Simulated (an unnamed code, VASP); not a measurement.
# Cross-check of GaCuSe2 (alpha-NaFeO2 type (invented)) between VASP and the unnamed code, part 2 of 2

Wanted: the spread between two codes on one cell, functional and k mesh. The cell is generated by rule, not measured, and may not be a known phase. The cell is taken from a series of runs on this material, whose earlier steps may have relaxed, scaled, displaced or heated it; both programs get it as it stands.

VASP 6.6.1 and the unnamed code.

So far: Starting point; the unnamed code: relaxation of cell and atoms, LDA.

## Step 3: VASP: relaxation of cell and atoms, LDA

Level of this step: LDA, no spin polarisation; plane waves and PAW (Cu, Ga_d, Se); invented cell (VASP).

The same cell, functional (in two slightly different forms), mesh and smearing now go to VASP, with its own data sets.

Lines of VASP's logs that name or quote its potential files are left out.

File INCAR:

```
SYSTEM = GaCuSe2
PREC = Accurate
ENCUT = 600
EDIFF = 1E-07
NELM = 120
ISMEAR = 0
SIGMA = 0.1
LREAL = .FALSE.
ALGO = Normal
GGA = PW92
NBANDS = 24
LASPH = .TRUE.
LORBIT = 11
LWAVE = .FALSE.
LCHARG = .FALSE.
ISIF = 3
IBRION = 2
NSW = 80
EDIFFG = -0.005
GGA_COMPAT = .FALSE.
NELMIN = 4
KPAR = 2
```

File POSCAR:

```
GaCuSe2
1.0
    1.8285210000      1.0556970000      5.9338990000
   -1.8285210000      1.0556970000      5.9338990000
    0.0000000000     -2.1113940000      5.9338990000
Cu Ga Se
1 1 2
Direct
    0.0000000000      0.0000000000      0.0000000000
    0.5000000000      0.5000000000      0.5000000000
    0.2538430184      0.2538430184      0.2538430184
    0.7461569816      0.7461569816      0.7461569816
```

File KPOINTS:

```
Automatic mesh
0
Gamma
15 15 15
0 0 0
```

PAW data sets: Cu, Ga_d and Se (LDA family, release 64).

The run is started by

```
mpirun -np 2 vasp_std
```

Numbers of over 12 decimals in the logs are rounded to 6 here.

Log:

```text
[banner, memory and clock lines left out]
running    2 mpi-ranks, on    1 nodes
 distrk:  each k-point on    1 cores,    2 groups
 distr:  one band on    1 cores,    1 groups

 POSCAR found type information on POSCAR CuGaSe
 POSCAR found :  3 types and       4 ions
|                                                                             |
|               ----> ADVICE to this user running VASP <----                  |
|                                                                             |
|     You enforced a specific xc type in the INCAR file but a different       |
|     [... a line on the potential file left out ...]
|     I HOPE YOU KNOW WHAT YOU ARE DOING!                                     |
|                                                                             |

 LDA part: xc-table for (Slater(with rela. corr.)+PW92), standard interpolation
 POSCAR, INCAR and KPOINTS ok, starting setup
 FFT: planning ... GRIDC
 FFT: planning ... GRID_SOFT
 FFT: planning ... GRID
 WAVECAR not read
 entering main loop
       N       E                     dE             d eps       ncg     rms          rms(c)
DAV:   1     0.285946668134E+03    0.28595E+03   -0.18452E+04 16840   0.240E+03
DAV:   2     0.152912416396E+02   -0.27066E+03   -0.26164E+03 17104   0.488E+02
DAV:   3    -0.178955178718E+02   -0.33187E+02   -0.32283E+02 21200   0.146E+02
DAV:   4    -0.191126480600E+02   -0.12171E+01   -0.12128E+01 19464   0.274E+01
DAV:   5    -0.191499444149E+02   -0.37296E-01   -0.37271E-01 21352   0.512E+00    0.119E+01
DAV:   6    -0.207455993411E+02   -0.15957E+01   -0.35872E+01 18904   0.134E+02    0.105E+01
DAV:   7    -0.178367825484E+02    0.29088E+01   -0.80026E+00 19576   0.807E+01    0.369E+00
DAV:   8    -0.178307445948E+02    0.60380E-02   -0.27334E+00 24056   0.429E+01    0.308E+00
DAV:   9    -0.177520091779E+02    0.78735E-01   -0.12245E+00 22544   0.270E+01    0.113E+00
DAV:  10    -0.177316765916E+02    0.20333E-01   -0.10538E-01 24152   0.860E+00    0.191E-01
DAV:  11    -0.177323714226E+02   -0.69483E-03   -0.12928E-02 25416   0.107E+00    0.101E-01
DAV:  12    -0.177324803658E+02   -0.10894E-03   -0.87401E-04 24216   0.734E-01    0.948E-02
DAV:  13    -0.177323375236E+02    0.14284E-03   -0.46734E-04 22352   0.603E-01    0.349E-02
DAV:  14    -0.177323356267E+02    0.18969E-05   -0.67138E-05 26352   0.101E-01    0.186E-02
DAV:  15    -0.177323367728E+02   -0.11461E-05   -0.49992E-06 24328   0.403E-02    0.144E-02
DAV:  16    -0.177323356095E+02    0.11632E-05   -0.10137E-06 26000   0.207E-02    0.408E-03
DAV:  17    -0.177323354962E+02    0.11331E-06   -0.53676E-07 22712   0.827E-03    0.169E-03
DAV:  18    -0.177323354882E+02    0.80408E-08   -0.17017E-08 11728   0.108E-03
   1 F= -.17732335E+02 E0= -.17728109E+02  d E =-.177323E+02
[...]
2 F= -.17732490E+02 E0= -.17728237E+02  d E =-.154994E-03
[...]
3 F= -.17732513E+02 E0= -.17728267E+02  d E =-.177867E-03
[...]
4 F= -.17732513E+02 E0= -.17728268E+02  d E =-.177929E-03
[...]
5 F= -.17732528E+02 E0= -.17728292E+02  d E =-.146906E-04
 trial-energy change:   -0.000015  1 .order   -0.000015   -0.000018   -0.000011
 step:   2.5065(harm=  2.5065)  dis= 0.00170  next Energy=   -17.732537 (dE=-0.238E-04)
 bond charge predicted
       N       E                     dE             d eps       ncg     rms          rms(c)
DAV:   1    -0.177325316655E+02   -0.34979E-05   -0.17984E-03 20664   0.319E-01    0.194E-02
DAV:   2    -0.177325401471E+02   -0.84816E-05   -0.14388E-04 24496   0.180E-01    0.108E-02
DAV:   3    -0.177325384807E+02    0.16664E-05   -0.16000E-05 21960   0.111E-01    0.668E-03
DAV:   4    -0.177325378370E+02    0.64372E-06   -0.20889E-06 21752   0.315E-02    0.294E-03
DAV:   5    -0.177325376758E+02    0.16118E-06   -0.24459E-07 15368   0.741E-03    0.683E-04
DAV:   6    -0.177325376687E+02    0.70590E-08   -0.82932E-08 10752   0.455E-03
   6 F= -.17732538E+02 E0= -.17728316E+02  d E =-.242515E-04
 curvature:  -1.28 expect dE=-0.557E-06 dE for cont linesearch -0.139E-07
 trial: gam=-0.00235 g(F)=  0.281E-08 g(S)=  0.433E-06 ort = 0.458E-06 (trialstep = 0.126E+01)
 search vector abs. value=  0.434E-06
 reached required accuracy - stopping structural energy minimisation
```

Hardware: 2 MPI ranks of Intel Xeon Platinum 8488C (Sapphire Rapids), shared host.

Parts of OUTCAR (step 3):

```text
ion  position               nearest neighbor table
   1  0.000  0.000  0.000-   4 2.54   3 2.54   4 2.54   4 2.54   3 2.54   3 2.54
   2  0.500  0.500  0.500-   3 2.62   4 2.62   3 2.62   3 2.62   4 2.62   4 2.62
   3  0.254  0.254  0.254-   1 2.54   1 2.54   1 2.54   2 2.62   2 2.62   2 2.62
   4  0.746  0.746  0.746-   1 2.54   1 2.54   1 2.54   2 2.62   2 2.62   2 2.62

  LATTYP: Found a trigonal (rhomboedric) cell.
 ALAT       =     6.2983444289
 COS(alpha) =     0.8314312419

 Subroutine GETGRP returns: Found 12 space group operations
 (whereof 12 operations were pure point group operations)

The static configuration has the point symmetry D_3d.

 Found    344 irreducible k-points:

   k-points           NKPTS =    344   k-points in BZ     NKDIM =    344   number of bands    NBANDS=     24

   dimension x,y,z NGX =    50 NGY =   50 NGZ =   50
   dimension x,y,z NGXF=   100 NGYF=  100 NGZF=  100

   ENCUT  =  600.0 eV  44.10 Ry    6.64 a.u.  12.58 12.58 12.58*2*pi/ulx,y,z

   NELECT =      36.0000    total number of electrons

 k-points in reciprocal lattice and weights: Automatic mesh
   0.00000000  0.00000000  0.00000000       0.000
   0.06666667  0.00000000  0.00000000       0.002
   0.13333333  0.00000000  0.00000000       0.002
   0.20000000 -0.00000000  0.00000000       0.002
   0.26666667  0.00000000  0.00000000       0.002
   0.33333333  0.00000000  0.00000000       0.002
   0.40000000  0.00000000  0.00000000       0.002
   0.46666667  0.00000000  0.00000000       0.002
   0.06666667  0.06666667  0.00000000       0.002
[...]
0.46666667  0.46666667  0.46666667       0.001
  -0.46666667  0.46666667  0.46666667       0.002

 average (electrostatic) potential at core
       1 -65.6856       2 -65.4488       3 -58.5166       4 -58.5166

 E-fermi :   6.0610

 k-point     1 :       0.0000    0.0000    0.0000
  band No.  band energies     occupation
    ...
     12       3.4486      2.00000
     13       3.4939      2.00000
     14       5.0565      2.00000
     15       5.0565      2.00000
     16       5.0700      2.00000
     17       6.1672      0.13314
     18       6.1672      0.13314
     19       6.3943      0.00000
     20       8.7854      0.00000
     21      10.0389      0.00000
    ...

 k-point     2 :       0.0667    0.0000    0.0000
  band No.  band energies     occupation
    ...
     14       4.4734      2.00000
     15       5.0303      2.00000
     16       5.0890      2.00000
     17       5.6860      2.00000
     18       6.0470      1.15654
     19       7.0177      0.00000
     20       9.1287      0.00000
     21       9.8702      0.00000
     22      10.2361      0.00000
     23      13.2876      0.00000
    ...

 k-point     3 :       0.1333    0.0000    0.0000
  band No.  band energies     occupation
    ...
     14       3.8188      2.00000
     15       4.6898      2.00000
     16       4.9551      2.00000
     17       5.2149      2.00000
     18       5.7570      1.99998
     19       7.8426      0.00000
     20       9.0918      0.00000
     21      10.4459      0.00000
     22      10.7391      0.00000
     23      13.1475      0.00000
    ...

  Total       -0.0027612     -0.0027612      0.0045434      0.0000000      0.0000000      0.0000000
  in kB       -0.0641975     -0.0641975      0.1056336      0.0000000      0.0000000      0.0000000
  external PRESSURE =      -0.0075871 kB  Pullay stress =       0.0000000 kB

  energy-cutoff  :      600.00
  volume of cell :       68.91
      direct lattice vectors                 reciprocal lattice vectors
     1.830092221  1.056604145  5.939527543     0.273210276  0.157738040  0.056121187
    -1.830092221  1.056604145  5.939527543    -0.273210276  0.157738040  0.056121187
    -0.000000000 -2.113208289  5.939527543     0.000000000 -0.315476080  0.056121187

 POSITION                                       TOTAL-FORCE (eV/Angst)
 -----------------------------------------------------------------------------------
      0.00000      0.00000      0.00000        -0.000000     -0.000000      0.000000
     -0.00000      0.00000      8.90929         0.000000     -0.000000      0.000000
     -0.00000      0.00000      4.52071         0.000000      0.000000     -0.000171
     -0.00000      0.00000     13.29787        -0.000000     -0.000000      0.000171
 -----------------------------------------------------------------------------------
    total drift:                                0.000000      0.000000     -0.000000

  FREE ENERGIE OF THE ION-ELECTRON SYSTEM (eV)
  ---------------------------------------------------
  free  energy   TOTEN  =       -17.7325376687 eV

  energy  without entropy=      -17.7240942554  energy(sigma->0) =      -17.72831596

 reached required accuracy - stopping structural energy minimisation

 total charge
# of ion       s       p       d       tot
------------------------------------------
    1        0.378   0.312   9.244   9.934
    2        0.935   0.607  10.017  11.559
    3        1.472   2.335   0.056   3.863
    4        1.472   2.335   0.056   3.863
--------------------------------------------------
tot          4.257   5.589  19.373  29.219

[... 3 further parts left out ...]
```

CONTCAR:

```
GaCuSe2
   1.00000000000000
     1.8300922211498458    1.0566041447178458    5.9395275434841937
    -1.8300922211498458    1.0566041447178458    5.9395275434841937
    -0.0000000000000000   -2.1132082894356916    5.9395275434841937
  Cu              Ga              Se
     1     1     2
Direct
     0.0000000000000000    0.0000000000000000    0.0000000000000000
     0.5000000000000000    0.5000000000000000    0.5000000000000000
     0.2537075369825914    0.2537075369825914    0.2537075369825914
     0.7462924630174086    0.7462924630174086    0.7462924630174086
```

This run has no spin polarisation, so a moment on Cu, if there is one, isn't seen. The run keeps the 12 symmetry operations of its start, so it cannot find a distortion of lower symmetry.

## Step 4: Differences

Known differences besides the potentials themselves: the data sets hold 64 valence electrons in the unnamed code (on its default PAW (the set named soft_2) files) and 36 in VASP; the cutoff is 420 eV in the unnamed code and 600 eV in VASP; VASP's log shows a relativistic correction to its local exchange, the unnamed code's none; the unnamed code adds a Pulay correction to the stress that steers its cell, VASP none. Total energies have different zeros and are not compared.

The two programs side by side:

```
                                         quantity  unnamed  VASP  difference
                                      volume (Å³)   68.73  68.91     -0.27 %
edge a after relaxation, in the typed setting (Å)   6.298  6.304     -0.10 %
```

## Step 5: Outcome

| Property | Result |
| --- | --- |
| difference in volume (relaxation of cell and atoms, LDA) | -0.27 % |

**Reading.** The difference in volume is -0.27 % (relaxation of cell and atoms, LDA), within the 1.2 % picked in this series as the mark of a large difference, as far as the stopping tolerances let one tell. The data sets hold unlike numbers of valence electrons (64 in the unnamed code and 36 in VASP), so part of the differences may come from the potentials. 1 further pair of this series is not shown here. How closely two codes agree says nothing of how well the functional describes the real material.

[Lines on the potential files, build, host, timing and source positions are cut from VASP's logs without a mark.]

[Logs are printed without paths, hosts, clocks, repeated set-up lines and the standing remarks that a program may print on its own settings, such as how far it seeks lower states.]

[Hosts, paths, dates, database ids (printed as entryN), source tags and the programs' standing remarks are cut or masked in the printed files.]

[VASP runs that did not converge can be left out without a line of their own.]
